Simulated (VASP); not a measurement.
VASP runs on Rh (fcc) share one base input (PBE GGA, plane waves, VASP's PBE PAW potentials (set 64)) and change the settings named in each case.

POSCAR:
```
Rh
1.9432850
  0.0000000000   0.9677371050   1.0000000000
  0.9811437849   0.0000000000   1.0000000000
  0.9811437849   0.9677371050   0.0000000000
Rh
1
Cartesian
  0.0000000000   0.0000000000   0.0000000000
```

File KPOINTS:
```
Automatic mesh
0
Gamma
15 15 15
0 0 0
```

**INCAR**
```
SYSTEM = Rh
PREC = Accurate
ENCUT = 400
EDIFF = 1E-6
NELM = 100
ALGO = Normal
LREAL = .FALSE.
LASPH = .TRUE.
ISMEAR = 1
SIGMA = 0.1
GGA = PE
LMAXMIX = 4
LWAVE = .FALSE.
LCHARG = .FALSE.
ISIF = 2
```

POTCAR, in this order: Rh_pv (PBE.64 set). Program: vasp_std.

```tsv
change	irreducible k-points
base run	512
ISYM = -1	3375
ISYM = 0	1688
ISYM = 1	512
SYMPREC = 1E-3	512
```

The crystal is fcc Rh with its cell strained to orthorhombic symmetry (Fmmm), which leaves fewer symmetry operations than the cubic cell has. The cell was not relaxed at this level.
